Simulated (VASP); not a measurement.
Computed with PBE GGA, VASP's PBE PAW potentials (set 64) (plane waves; VASP 6.6.1).

A VASP calculation is set up with these files.

**INCAR**
```
# general
SYSTEM =NbN
PREC   =Accurate
ENCUT  =620   # plane-wave cut-off (eV)
LREAL  =.False.   # projection in real space or not
LASPH  =.True.   # aspherical one-centre terms

# electronic loop
EDIFF  =1E-6   # SCF stop (eV)
NELM   =100   # most electronic steps
ALGO   =Normal   # blocked Davidson
LMAXMIX=4

# smearing
ISMEAR =1
SIGMA  =0.1

# functional
GGA    =PE

# ions
IBRION =2   # conjugate gradients
NSW    =40   # most ionic steps
ISIF   =3   # ions, shape and volume
EDIFFG =-0.02   # ionic stop
PSTRESS=100

# output
LWAVE  =.False.
LCHARG =.False.
```

### KPOINTS
```
Regular mesh
0
G
14 14 14
```

POSCAR:
```
NbN
1.0
  0.0000000000   2.1869156062   2.1869156062
  2.1869156062   0.0000000000   2.1869156062
  2.1869156062   2.1869156062   0.0000000000
Nb N
1 1
direct
  0.0000000000   0.0000000000   0.0000000000
  0.5000000000   0.5000000000   0.5000000000
```

POTCAR, in this order: Nb_sv N (PBE.64 set). Program: vasp_std.

The resulting files:

OUTCAR:
```
 ion  position               nearest neighbor table
   1  0.000  0.000  0.000-   2 2.19   2 2.19   2 2.19   2 2.19   2 2.19   2 2.19
   2  0.500  0.500  0.500-   1 2.19   1 2.19   1 2.19   1 2.19   1 2.19   1 2.19
  LATTYP: Found a face centered cubic cell.
 ALAT       =     4.3738312124
 Subroutine PRICEL returns:
 Original cell was already a primitive cell.
 Subroutine GETGRP returns: Found 48 space group operations
The static configuration has the point symmetry O_h .
The dynamic configuration has the point symmetry O_h .
 Subroutine INISYM returns: Found 48 space group operations
 Subroutine IBZKPT returns following result:
 Found    104 irreducible k-points:

 Following reciprocal coordinates:
            Coordinates               Weight
  0.000000  0.000000  0.000000      1.000000
  0.071429  0.000000  0.000000      8.000000
  0.142857  0.000000  0.000000      8.000000
  0.214286  0.000000  0.000000      8.000000
  0.285714  0.000000  0.000000      8.000000
  0.357143  0.000000  0.000000      8.000000
  0.428571  0.000000  0.000000      8.000000
  0.500000  0.000000  0.000000      4.000000
  0.071429  0.071429  0.000000      6.000000
...
```

**OSZICAR**
```
       N       E                     dE             d eps       ncg     rms          rms(c)
DAV:   1     0.194237828662E+03    0.19424E+03   -0.11534E+04  2704   0.168E+03
DAV:   2    -0.114997226661E+02   -0.20574E+03   -0.19794E+03  3055   0.544E+02
DAV:   3    -0.232094220358E+02   -0.11710E+02   -0.11179E+02  3775   0.114E+02
DAV:   4    -0.239420671481E+02   -0.73265E+00   -0.72642E+00  4127   0.276E+01
DAV:   5    -0.239706607944E+02   -0.28594E-01   -0.28576E-01  3944   0.405E+00    0.130E+01
DAV:   6    -0.206580965757E+02    0.33126E+01   -0.15601E+01  4457   0.400E+01    0.456E+00
DAV:   7    -0.205286302428E+02    0.12947E+00   -0.78462E-01  3813   0.105E+01    0.280E+00
DAV:   8    -0.205191563569E+02    0.94739E-02   -0.18133E-01  3682   0.473E+00    0.849E-01
DAV:   9    -0.205150616519E+02    0.40947E-02   -0.39481E-02  3922   0.214E+00    0.467E-01
DAV:  10    -0.205151943890E+02   -0.13274E-03   -0.20334E-03  3673   0.611E-01    0.169E-01
DAV:  11    -0.205150809655E+02    0.11342E-03   -0.73768E-04  3473   0.283E-01    0.349E-02
DAV:  12    -0.205150817898E+02   -0.82428E-06   -0.39615E-05  3923   0.861E-02    0.112E-02
DAV:  13    -0.205150822558E+02   -0.46603E-06   -0.20174E-06  2866   0.219E-02
   1 F= -.19209466E+02 E0= -.19209231E+02  d E =-.192095E+02
```

### OUTCAR
```
------------------------ aborting loop because EDIFF is reached ----------------------------------------
  FORCE on cell =-STRESS in cart. coord.  units (eV):
  Direction    XX          YY          ZZ          XY          YZ          ZX
  --------------------------------------------------------------------------------------
  Total        1.2928538      1.2928538      1.2928538      0.0000000      0.0000000      0.0000000
  in kB       99.0225074     99.0225074     99.0225074      0.0000000      0.0000000      0.0000000
  external PRESSURE =      -0.9774926 kB  Pullay stress =     100.0000000 kB
  volume of cell :       20.92
      direct lattice vectors                 reciprocal lattice vectors
     0.000000000  2.186915606  2.186915606    -0.228632508  0.228632508  0.228632508
     2.186915606  0.000000000  2.186915606     0.228632508 -0.228632508  0.228632508
     2.186915606  2.186915606  0.000000000     0.228632508  0.228632508 -0.228632508
  FREE ENERGIE OF THE ION-ELECTRON SYSTEM (eV)
  ---------------------------------------------------
  free  energy   TOTEN  =       -20.5150822558 eV

  energy  without entropy=      -20.5143760265  energy(sigma->0) =      -20.51484685
  enthalpy is  TOTEN    =       -19.2094661926 eV   P V=        1.3056160632

 reached required accuracy - stopping structural energy minimisation
```
(Selected blocks of OUTCAR.)

OUTCAR:
```
 val. band max:       14.1727390352   @ k =  -0.2857   0.3571   0.1429

 cond. band min:      14.2343826468   @ k =   0.2143   0.1429   0.0000


 Fermi energy:        14.1766261667

 k-point     1 :       0.0000    0.0000    0.0000
  band No.  band energies     occupation
      1     -42.1884      2.00000
      2     -17.8263      2.00000
      3     -17.8263      2.00000
      4     -17.8263      2.00000
      5      -3.4972      2.00000
      6      10.8374      2.00000
      7      10.8374      2.00000
      8      10.8374      2.00000
      9      12.1720      2.00000
     10      12.1720      2.00000
     11      12.1720      2.00000
     12      14.0760      2.05145
     13      14.0760      2.05145

 k-point     2 :       0.0714    0.0000    0.0000
  band No.  band energies     occupation
      1     -42.1814      2.00000
      2     -17.8863      2.00000
      3     -17.8311      2.00000
      4     -17.8311      2.00000
      5      -3.3821      2.00000
      6      10.2355      2.00000
      7      10.3709      2.00000
      8      10.3709      2.00000
      9      12.3633      2.00000
     10      12.3633      2.00000
     11      12.4941      2.00000
     12      14.6035     -0.00000
     13      14.6035     -0.00000

 k-point     3 :       0.1429    0.0000    0.0000
  band No.  band energies     occupation
      1     -42.1616      2.00000
      2     -18.0509      2.00000
      3     -17.8446      2.00000
      4     -17.8446      2.00000
      5      -3.0566      2.00000
      6       9.1142      2.00000
      7       9.5161      2.00000
      8       9.5161      2.00000
      9      12.7792      2.00000
     10      12.7792      2.00000
     11      12.9461      2.00000
     12      15.7782     -0.00000
     13      15.7782     -0.00000

 k-point     4 :       0.2143    0.0000    0.0000
  band No.  band energies     occupation
      1     -42.1328      2.00000
      2     -18.2811      2.00000
      3     -17.8641      2.00000
...
```

The compound is NbN in the rock salt structure, the cubic δ form, which competes with hexagonal ones. It was relaxed first under an external pressure of 10 GPa. VASP warned that the highest band is occupied, so more bands are needed.
